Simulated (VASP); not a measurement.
Consider the following.

```
Ba2N
1.0
    2.02281     1.16787     7.67497
   -2.02281     1.16787     7.67497
    0.00000    -2.33574     7.67497
Ba N
2 1
Direct
  0.73193   0.73193   0.73193
  0.26807   0.26807   0.26807
  0.00000   0.00000   0.00000
```

Method: PBE GGA, VASP's PBE PAW potentials (set 64) (plane waves; VASP 6.6.1). Run with 520 eV cut-off, 7×7×7 Γ-centred mesh, first-order Methfessel-Paxton smearing of 0.10 eV, potentials Ba_sv N.

Task: Which forces act on the atoms, in eV/Å?

Result: 
```json
[
 {"atom": "Ba1", "Fx": "0.000", "Fy": "0.000", "Fz": "0.067"},
 {"atom": "Ba2", "Fx": "0.000", "Fy": "0.000", "Fz": "-0.067"},
 {"atom": "N3", "Fx": "0.000", "Fy": "0.000", "Fz": "0.000"}
]
```

Task: Give the stress tensor in GPa (positive for a compressed cell).

Result: 
```
0.08  0.00  0.00
0.00  0.08  0.00
0.00  0.00  0.04
```
The pressure is its mean diagonal, 0.07 GPa.

The structure comes from a computed database's Ba2N entry (R-3m); how it stands against other phases isn't given here. The cell was not relaxed at this level. The electron count is odd and the run is not spin-polarised, which forces a metal.
